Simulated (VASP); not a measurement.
Calculation: PBEsol GGA, VASP's PBE PAW potentials (set 64) (plane waves; VASP).

A VASP calculation is set up with these files.

File POSCAR:
```
ZnGeP2
1.0
 -2.7136352424   2.7136352424   5.3438107136
  2.7136352424  -2.7136352424   5.3438107136
  2.7136352424   2.7136352424  -5.3438107136
Zn Ge P
2 2 4
Cart
 -2.7136352424   2.7136352424   5.3438107136
  0.0000000000   2.7136352424   2.6719053568
  0.0000000000   0.0000000000   5.3438107136
  2.7136352424   0.0000000000   2.6719053568
  1.3451746411   1.3568176212   6.6797633920
  1.3568176212  -1.3451746411   4.0078580352
  1.3684606013   1.3568176212   1.3359526784
  1.3568176212   4.0588098835  -1.3359526784
```

**KPOINTS**
```
Automatic mesh
0
Gamma
6 6 6
0 0 0
```

### INCAR
```
ALGO = Normal
EDIFF = 1E-6
EDIFFG = -0.02
ENCUT = 500
GGA = PS
IBRION = 2
ISIF = 3
ISMEAR = 0
LASPH = .TRUE.
LCHARG = .FALSE.
LMAXMIX = 4
LREAL = .FALSE.
LWAVE = .FALSE.
NELM = 100
NSW = 40
PREC = Accurate
SIGMA = 0.05
SYSTEM = ZnGeP2
```

POTCAR, in this order: Zn Ge_d P (PBE.64 set). Program: vasp_std.

The run wrote:

File OSZICAR:
```
       N       E                     dE             d eps       ncg     rms          rms(c)
DAV:   1     0.672572558576E+03    0.67257E+03   -0.32853E+04  3081   0.303E+03
DAV:   2     0.857859833811E+02   -0.58679E+03   -0.57064E+03  2580   0.805E+02
DAV:   3    -0.310296282003E+02   -0.11682E+03   -0.11478E+03  2806   0.208E+02
DAV:   4    -0.388556185112E+02   -0.78260E+01   -0.77880E+01  3186   0.599E+01
DAV:   5    -0.390436476658E+02   -0.18803E+00   -0.18780E+00  3080   0.100E+01    0.109E+01
DAV:   6    -0.378310753020E+02    0.12126E+01   -0.38551E+00  3463   0.406E+01    0.746E+00
DAV:   7    -0.377825381693E+02    0.48537E-01   -0.25232E+00  3104   0.923E+00    0.333E+00
DAV:   8    -0.377618789443E+02    0.20659E-01   -0.94714E-02  3247   0.220E+00    0.133E+00
DAV:   9    -0.377573396331E+02    0.45393E-02   -0.30139E-02  3304   0.183E+00    0.178E-01
DAV:  10    -0.377572574003E+02    0.82233E-04   -0.36526E-03  3279   0.794E-01    0.968E-02
DAV:  11    -0.377573807405E+02   -0.12334E-03   -0.66683E-04  3061   0.206E-01    0.620E-02
DAV:  12    -0.377574100168E+02   -0.29276E-04   -0.64525E-05  2986   0.875E-02    0.174E-02
DAV:  13    -0.377574160960E+02   -0.60791E-05   -0.16543E-05  2924   0.230E-02    0.471E-03
DAV:  14    -0.377574164256E+02   -0.32962E-06   -0.18588E-06  2068   0.156E-02
   1 F= -.37757416E+02 E0= -.37757416E+02  d E =-.377574E+02
       N       E                     dE             d eps       ncg     rms          rms(c)
DAV:   1    -0.377611137266E+02   -0.36976E-02   -0.53937E-02  3240   0.330E+00    0.410E-01
DAV:   2    -0.377582983661E+02    0.28154E-02   -0.11226E-02  3082   0.187E+00    0.177E-01
DAV:   3    -0.377577331122E+02    0.56525E-03   -0.75901E-04  3263   0.336E-01    0.819E-02
DAV:   4    -0.377575654326E+02    0.16768E-03   -0.23130E-04  3476   0.104E-01    0.222E-02
DAV:   5    -0.377575603729E+02    0.50597E-05   -0.24947E-05  3108   0.547E-02    0.144E-02
DAV:   6    -0.377575575806E+02    0.27923E-05   -0.84113E-06  2731   0.212E-02    0.374E-03
DAV:   7    -0.377575574266E+02    0.15399E-06   -0.45036E-07  1516   0.109E-02
   2 F= -.37757557E+02 E0= -.37757557E+02  d E =-.141001E-03
```

### OUTCAR
```
------------------------ aborting loop because EDIFF is reached ----------------------------------------
  FORCE on cell =-STRESS in cart. coord.  units (eV):
  Direction    XX          YY          ZZ          XY          YZ          ZX
  --------------------------------------------------------------------------------------
  Total       -0.0772928     -0.0772928      0.0106287      0.0000000      0.0000000      0.0000000
  in kB       -0.7849757     -0.7849757      0.1079433      0.0000000      0.0000000      0.0000000
  external PRESSURE =      -0.4873360 kB  Pullay stress =       0.0000000 kB
  volume of cell :      157.76
      direct lattice vectors                 reciprocal lattice vectors
    -2.714851175  2.714851175  5.351080928     0.000000000  0.184172158  0.093439065
     2.714851175 -2.714851175  5.351080928     0.184172158  0.000000000  0.093439065
     2.714851175  2.714851175 -5.351080928     0.184172158  0.184172158  0.000000000
  FREE ENERGIE OF THE ION-ELECTRON SYSTEM (eV)
  ---------------------------------------------------
  free  energy   TOTEN  =       -37.7575574266 eV

  energy  without entropy=      -37.7575574266  energy(sigma->0) =      -37.75755743

 reached required accuracy - stopping structural energy minimisation
```
(Selected blocks of OUTCAR.)

CONTCAR:
```
ZnGeP2
   1.00000000000000
    -2.7148511748412187    2.7148511748412187    5.3510809277044045
     2.7148511748412187   -2.7148511748412187    5.3510809277044045
     2.7148511748412187    2.7148511748412187   -5.3510809277044045
  Zn              Ge              P
     2     2     4
Direct
     0.0000000000000000    1.0000000000000000    1.0000000000000000
     0.7500000000000000    0.2500000000000000    0.5000000000000000
     0.5000000000000000    0.5000000000000000    0.0000000000000000
     0.2500000000000000    0.7500000000000000    0.5000000000000000
     0.8750000000000000    0.8728443708481989    0.4978443708481988
     0.1271556291518011    0.6250000000000000    0.0021556291518011
     0.3750000000000000    0.3771556291518012    0.5021556291518011
     0.6228443708481989    0.1250000000000000    0.9978443708481989
```

The compound is ZnGeP2 in the chalcopyrite structure. This run relaxes it. Symmetry was kept, so distortions that lower it aren't found.
